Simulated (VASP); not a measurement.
# AlH₂SeF, molecular dynamics at constant energy: which settings are enough?

AlH₂SeF, molecule in box, 5 atoms in the cell. PBE, molecular dynamics; PAW potentials F, Al, Se, H (PBE set). VASP 6.6.1.

Wanted: spread of the conserved energy within 1 meV/atom.

Ensemble: NVE; Temperature set (K): 300; Hydrogen mass (amu): natural.

POSCAR:
```
AlH2SeF
1.0
   12.0000000000      0.0000000000      0.0000000000
    0.0000000000     13.0000000000      0.0000000000
    0.0000000000      0.0000000000     13.0000000000
F Al Se H
1 1 1 2
Direct
    0.4051041700      0.4549846200      0.6203846200
    0.4737625000      0.4686230800      0.5115769200
    0.5537958300      0.6272461500      0.4844461500
    0.4810291700      0.3759846200      0.4343692300
    0.5970625000      0.5915000000      0.3848461500
```

## Time step (fs)

| Time step (fs) | Spread of the conserved energy (meV/atom) | Time (s) |
|---|---|---|
| 3 | 35.7 | 60 |
| 2 | 5.3 | 60 |
| 1.5 | 3.1 | 67 |
| 1 | 1.2 | 79 |
| 0.75 | 0.6 | 94 |
| 0.5 | 0.3 | 145 |
| 0.25 (reference) | 0.1 | 231 |

## Question

The rows run from the loosest to the tightest. For each series: choose the loosest value from which every tighter one stays within the tolerance.

## Answer

- Time step (fs): 0.75

## All choices together

| Input | Spread of the conserved energy (meV/atom) | Time (s) |
|---|---|---|
| chosen settings | 0.6 | 94 |
| reference settings throughout | 0.1 | 231 |

The tolerance is met.

## The input

INCAR:
```
SYSTEM = AlH2SeF
GGA = PE
PREC = Normal
ENCUT = 400
EDIFF = 1E-6
NELMIN = 4
NELM = 60
ALGO = Normal
LREAL = Auto
LASPH = .True.
ISMEAR = 0
SIGMA = 0.05
ISYM = 0
LWAVE = .False.
LCHARG = .False.
IBRION = 0
NSW = 53
POTIM = 0.75
TEBEG = 300
MDALGO = 1
ANDERSEN_PROB = 0.0
ISIF = 0
RANDOM_SEED = 238044 0 0
NCORE = 4
```

KPOINTS:
```
k-points
0
Gamma
  1 1 1
```

Commands:
```
cat potpaw_PBE.64/F/POTCAR potpaw_PBE.64/Al/POTCAR potpaw_PBE.64/Se/POTCAR potpaw_PBE.64/H/POTCAR > POTCAR
mpirun -np 4 vasp_gam > vasp.out
```

Limits: 40 fs of 5 atoms are too short for converged averages.

The chosen input took VASP 6.6.1 94 s on 4 cores (Intel Xeon 6975P-C (Granite Rapids)), a shared host.

## An input that fails: time step far too long

It runs to its end, but gives no usable result.

Changed tags against the starting input:
```
- NSW = 80
- POTIM = 0.5
+ NSW = 20
+ POTIM = 5
```
